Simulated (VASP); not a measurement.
Data:

```xyz
3
Lattice="0.0000 3.0600 3.0600 3.0600 0.0000 3.0600 3.0600 3.0600 0.0000" Properties=species:S:1:pos:R:3 pbc="T T T"
Al     1.6500     1.5800     1.5300
Al     4.5900     4.5900     4.5900
Au     0.0000     0.0000     0.0000
```

Calculation: PBE GGA, VASP's PBE PAW potentials (set 64) (plane waves; VASP). Settings: 400 eV cut-off, 7×7×7 Γ-centred mesh, first-order Methfessel-Paxton smearing of 0.10 eV, potentials Al Au.

### Question
The ions are relaxed. What does this cell relax into?

### Answer

```xyz
3
Lattice="0.0000 3.0600 3.0600 3.0600 0.0000 3.0600 3.0600 3.0600 0.0000" Properties=species:S:1:pos:R:3 pbc="T T T"
Al     1.5701     1.5465     1.5307
Al     4.6296     4.6068     4.5888
Au     0.0403     3.0767     3.0605
```
Space group Fm-3m (225), at a tolerance of 0.03 Å.

### Question
How much energy does the relaxation gain?

### Answer
The energy (σ→0) changes by -13.3 meV/atom, in 8 ionic steps.

```tsv
step	E(σ→0) (eV)	max force (eV/Å)	pressure (GPa)	volume (Å³)
1	-11.9594	0.634	-2.74	57.31
2	-11.9836	0.387	-2.99	57.31
3	-11.9966	0.144	-3.13	57.31
4	-11.9966	0.143	-3.14	57.31
5	-11.9986	0.072	-3.16	57.31
6	-11.9993	0.023	-3.16	57.31
7	-11.9993	0.023	-3.16	57.31
8	-11.9993	0.010	-3.17	57.31
```

The compound is AuAl2 in the fluorite structure. In the starting cell atoms are displaced from their ideal sites. This run relaxes the ions in a fixed cell. The electron count is odd and the run is not spin-polarised, which forces a metal.
